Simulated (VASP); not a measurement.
## SrCl$_{2}$ in VASP 6.6.1, single-point calculation

INCAR

```
NELM = 74
PREC = Accurate
ISYM = 3
NBANDS = 19
GGA = PE
IBRION = -1
LCHARG = .FALSE.
EDIFF = 1E-7
LMAXMIX = 6
NSW = 0
LASPH = .TRUE.
SIGMA = 0.005
ENCUT = 520
ISIF = 2
LREAL = .FALSE.
ISMEAR = -1
LWAVE = .FALSE.
```

KPOINTS

```
KPOINTS created by Atomic Simulation Environment
0
Gamma
6 6 6
0 0 0
```

POSCAR

```
Sr Cl
 1.0000000000000000
     0.0000000000000000    3.5501838564999999    3.5501838564999999
     3.5501838564999999    0.0000000000000000    3.5501838564999999
     3.5501838564999999    3.5501838564999999    0.0000000000000000
 Sr  Cl
   1   2
Cartesian
  0.0000000000000000  0.0000000000000000  0.0000000000000000
  1.7750919282500000  1.7750919282500000  1.7750919282500000
  5.3252757847499996  5.3252757847499996  5.3252757847499996
```

The recommended PBE PAW datasets give the neutral cell 24 valence electrons.

Command

```
mpirun -np 1 vasp_std
```

OSZICAR

```
N       E                     dE             d eps       ncg     rms          rms(c)
DAV:   1     0.138360700390E+03    0.13836E+03   -0.11177E+04   608   0.111E+03
DAV:   2    -0.354924944419E+01   -0.14191E+03   -0.13749E+03   804   0.221E+02
DAV:   3    -0.127455355751E+02   -0.91963E+01   -0.91593E+01   778   0.549E+01
DAV:   4    -0.130827496062E+02   -0.33721E+00   -0.33674E+00  1002   0.908E+00
DAV:   5    -0.130861335791E+02   -0.33840E-02   -0.33836E-02   835   0.846E-01
```

Standard output (part)

```
POSCAR found type information on POSCAR SrCl
 POSCAR found :  2 types and       3 ions
 LDA part: xc-table for (Slater+PW92), standard interpolation
 POSCAR, INCAR and KPOINTS ok, starting setup
 WAVECAR not read
 entering main loop
|                     _     ____    _    _    _____     _                     |
|                    | |   | |_) | | |  | | | |  __    | |                    |
|                    |_|   |  _ <  | |  | | | | |_ |   |_|                    |
|                     _    | |_) | | |__| | | |__| |    _                     |
|     internal error in CHECK_FULL_KPOINTS: KPOINTS_FULL not properly         |
|     initialised                                                             |
|     If you are not a developer, you should not encounter this problem.      |
|     Please submit a bug report.                                             |
```

VASP stopped with an error.

The run took about 11 s on one core of a shared host (Intel Xeon Platinum 8488C) and held 0.2 GiB at most.
